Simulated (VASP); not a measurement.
OSZICAR of a VASP run on BeO (space group P6_3mc):

File OSZICAR:
```
       N       E                     dE             d eps       ncg     rms          rms(c)
DAV:   1     0.681432296852E+02    0.68143E+02   -0.79704E+03    24   0.100E+03
DAV:   2    -0.171218565385E+02   -0.85265E+02   -0.76100E+02    28   0.259E+02
DAV:   3    -0.203828789433E+02   -0.32610E+01   -0.32440E+01    32   0.583E+01
DAV:   4    -0.204249305065E+02   -0.42052E-01   -0.42050E-01    24   0.700E+00
DAV:   5    -0.204259333392E+02   -0.10028E-02   -0.10025E-02    32   0.897E-01    0.143E+01
DAV:   6    -0.145895758633E+02    0.58364E+01   -0.15217E+01    24   0.377E+01    0.444E+00
DAV:   7    -0.146021981232E+02   -0.12622E-01   -0.11160E+00    24   0.954E+00    0.295E+00
DAV:   8    -0.147109942382E+02   -0.10880E+00   -0.10858E-01    28   0.462E+00    0.593E-01
DAV:   9    -0.147045258685E+02    0.64684E-02   -0.21997E-02    32   0.156E+00    0.143E-01
DAV:  10    -0.147059989868E+02   -0.14731E-02   -0.10430E-02    24   0.625E-01    0.127E-01
DAV:  11    -0.147056808594E+02    0.31813E-03   -0.81052E-04    32   0.244E-01    0.480E-02
DAV:  12    -0.147056453012E+02    0.35558E-04   -0.14576E-04    24   0.100E-01    0.978E-03
DAV:  13    -0.147056453915E+02   -0.90267E-07   -0.18287E-05    32   0.361E-02    0.516E-03
DAV:  14    -0.147056451972E+02    0.19428E-06   -0.10934E-06    24   0.102E-02
   1 F= -.14705645E+02 E0= -.14705645E+02  d E =-.138484E-40
```

Problem. Which electronic solver shows in the log?

Solution. It is blocked Davidson (ALGO = Normal, or the opening steps of other solvers). The INCAR had ALGO = Normal.

Problem. Can the final energy be trusted as converged?

Solution. Only in the electronic steps: the self-consistency loop met its threshold. The energy is not converged in k-points, since a single Γ point is far too few for this four-atom cell. The run used EDIFF = 1E-6, NELM = 100 (PBE GGA, plane waves, VASP's PBE PAW potentials (set 64)).

The structure comes from a computed database's BeO entry; how it stands against other phases isn't given here. The cell was not relaxed at this level. The k-mesh is coarse (spacing up to 2.67 per Å, 2π included), so the total energy is not that of well-sampled BeO. The run is one of a series of settings (KPOINTS 1×1×1 Γ-centred mesh against the base run), some of them coarse on purpose.
